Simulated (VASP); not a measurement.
## VASP 6.6.1 run: Cu2Te

INCAR

```
EDIFF = 1E-7
NSW = 0
NELM = 67
IBRION = -1
ISMEAR = -1
ENCUT = 520
SIGMA = 0.02
LASPH = .TRUE.
LREAL = .FALSE.
ISIF = 2
PREC = Accurate
BMIX = 2
GGA = CA
NBANDS = 21
LWAVE = .FALSE.
LCHARG = .FALSE.
```

KPOINTS

```
KPOINTS created by Atomic Simulation Environment
0
Gamma
8 8 8
0 0 0
```

POSCAR

```
Te Cu
 1.0000000000000000
    -0.0000000000000000    3.0595730700638626    3.0595730700638626
     3.0595730700638626    0.0000000000000000    3.0595730700638626
     3.0595730700638626    3.0595730700638626   -0.0000000000000000
 Te  Cu
   1   2
Cartesian
  0.0000000000000000 -0.0000000000000000  0.0000000000000000
  1.5297865350319313  1.5297865350319313  1.5297865350319313
  4.5893596050957948  4.5893596050957948  4.5893596050957948
```

The recommended LDA PAW datasets give the neutral cell 28 valence electrons.

Command

```
mpirun -np 1 vasp_std
```

How does this run end, and what does it give?

It converged. Results: gap between bands v and c on the k mesh -0.10 eV (bands overlap: a metal); least direct gap on the k mesh 0.00 eV; pressure -5.1 GPa. Band v is the last that the valence electrons fill when counted band by band, and c is the next.

OSZICAR

```
N       E                     dE             d eps       ncg     rms          rms(c)
DAV:   1     0.177813402923E+03    0.17781E+03   -0.11940E+04  1218   0.172E+03
DAV:   2    -0.254903636748E+01   -0.18036E+03   -0.17247E+03  1228   0.306E+02
DAV:   3    -0.134800470361E+02   -0.10931E+02   -0.10506E+02  1540   0.101E+02
DAV:   4    -0.137896788047E+02   -0.30963E+00   -0.30907E+00  1711   0.152E+01
DAV:   5    -0.138002013103E+02   -0.10523E-01   -0.10522E-01  1690   0.244E+00    0.119E+01
DAV:   6    -0.132000798709E+02    0.60012E+00   -0.11771E+01  1408   0.789E+01    0.538E+00
DAV:   7    -0.127296132453E+02    0.47047E+00   -0.23230E+00  1426   0.388E+01    0.245E+00
DAV:   8    -0.127116698407E+02    0.17943E-01   -0.68356E-02  1894   0.329E+00    0.892E-01
DAV:   9    -0.127004827859E+02    0.11187E-01   -0.18108E-02  1518   0.337E+00    0.238E-01
DAV:  10    -0.126997325186E+02    0.75027E-03   -0.34152E-03  1983   0.858E-01    0.186E-01
DAV:  11    -0.126997297488E+02    0.27698E-05   -0.24650E-04  1877   0.172E-01    0.658E-02
DAV:  12    -0.126997422542E+02   -0.12505E-04   -0.14725E-05  1871   0.870E-02    0.295E-02
DAV:  13    -0.126997331640E+02    0.90902E-05   -0.47891E-05  1599   0.177E-01    0.156E-02
DAV:  14    -0.126997332357E+02   -0.71675E-07   -0.29185E-06  1544   0.152E-02    0.147E-02
DAV:  15    -0.126997325410E+02    0.69470E-06   -0.15725E-06  1827   0.327E-02    0.457E-03
DAV:  16    -0.126997325143E+02    0.26613E-07   -0.30914E-07  1126   0.946E-03
   1 F= -.12699733E+02 E0= -.12699575E+02  d E =-.314631E-03
```

On sound settings LDA gives a gap of -0.10 eV on its mesh and a pressure of -5.1 GPa for the intended cell.

The VASP run behind this (3 atoms in its input) needed 36 s (wall time) on one MPI rank of Intel Xeon Platinum 8488C. The host was shared with other jobs, which can slow a run.
